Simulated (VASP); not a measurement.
A cell of Si (diamond) near equilibrium:

```yaml
crystal:
  lattice:
    - [0.00000, 2.71782, 2.71782]
    - [2.71782, 0.00000, 2.71782]
    - [2.71782, 2.71782, 0.00000]
  atoms:
    - { symbol: Si, position: [0.00000, 0.00000, 0.00000] }
    - { symbol: Si, position: [0.25000, 0.25000, 0.25000] }
```

Level of theory: PBEsol GGA, VASP's PBE PAW potentials (set 64) (plane waves; VASP).

```json
[
 {"run": "as it is", "ΔE (meV/atom)": "0.0", "σxx": "0.01", "σyy": "0.01", "σzz": "0.01", "largest shear component, with its sign (GPa)": "0.00", "largest force (eV/Å)": "0.000", "gap (eV)": "0.51"},
 {"run": "after one change", "ΔE (meV/atom)": "0.3", "σxx": "0.33", "σyy": "0.33", "σzz": "0.80", "largest shear component, with its sign (GPa)": "0.00", "largest force (eV/Å)": "0.000", "gap (eV)": "0.45"}
]
```
Stress is in GPa, positive when the cell is compressed; gaps are those on the k-mesh, and 0.00 means metallic.

What was changed between the two runs?
A) isotropic strain of -0.5 %
B) uniaxial strain of -0.5 % along z
C) isotropic strain of -3.0 %
D) uniaxial strain of +1.0 % along x

B, uniaxial strain of -0.5 % along z

The compound is Si in the diamond structure.
